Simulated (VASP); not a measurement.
Method: optB86b-vdW, VASP's PBE PAW potentials (set 64) (plane waves; VASP).

VASP input:

File KPOINTS:
```
kpoints
0
gamma
 9 9 9
```

INCAR:
```
! general
SYSTEM    =  Ni3Si
PREC      =  Accurate
ENCUT     =  520   ! plane-wave cut-off (eV)
LREAL     =  F
LASPH     =  T   ! aspherical one-centre terms

! electronic loop
EDIFF     =  1E-7   ! SCF stop (eV)
NELM      =  100   ! most electronic steps
ALGO      =  Normal   ! blocked Davidson
LMAXMIX   =  4   ! l cut-off of mixed one-centre charges

! smearing
ISMEAR    =  1   ! Methfessel-Paxton
SIGMA     =  0.1   ! width (eV)

! functional
GGA       =  MK
LUSE_VDW  =  T
AGGAC     =  0.0
PARAM1    =  0.1234
PARAM2    =  1.0

! ions
ISIF      =  2   ! forces and stress, cell fixed

! output
LWAVE     =  F
LCHARG    =  F
```

**POSCAR**
```
Ni3Si
1
    3.5213659033     0.0000000000     0.0000000000
    0.0000000000     3.5213659033     0.0000000000
    0.0000000000     0.0000000000     3.5213659033
Si Ni
1 3
Direct
  0.0000000000   0.0000000000   0.0000000000
  0.0000000000   0.5000000000   0.5000000000
  0.5000000000   0.0000000000   0.5000000000
  0.5000000000   0.5000000000   0.0000000000
```

POTCAR, in this order: Si Ni (PBE.64 set). Program: vasp_std.

**Question.** Estimate the energy per atom (σ→0), pressure, band gap (on the k-mesh).

**Answer.** 
```yaml
energy per atom (σ→0): -357.4 kJ/mol of atoms
band gap (on the k-mesh): none (metal, semimetal or under 0.01 eV)
pressure: -6.11 GPa
```

OSZICAR:
```
...
DAV:   9    -0.148209025780E+02    0.16802E-01   -0.34088E-02  1993   0.267E+00    0.525E-01
DAV:  10    -0.148187099767E+02    0.21926E-02   -0.33090E-03  1966   0.452E-01    0.220E-01
DAV:  11    -0.148183383513E+02    0.37163E-03   -0.74030E-04  2216   0.320E-01    0.567E-02
DAV:  12    -0.148183278042E+02    0.10547E-04   -0.11369E-04  1562   0.126E-01    0.149E-02
DAV:  13    -0.148183266984E+02    0.11058E-05   -0.80283E-06  1744   0.191E-02    0.899E-03
DAV:  14    -0.148183263334E+02    0.36495E-06   -0.64446E-07  1696   0.915E-03    0.339E-03
DAV:  15    -0.148183262505E+02    0.82912E-07   -0.20293E-07  1152   0.626E-03
   1 F= -.14818326E+02 E0= -.14818432E+02  d E =0.318601E-03
```

The compound is Ni3Si in the L1_2 structure. This cell is one point of a volume scan, at 1.03 of the reference volume. The run is not spin-polarised, so no magnetic state was tried.
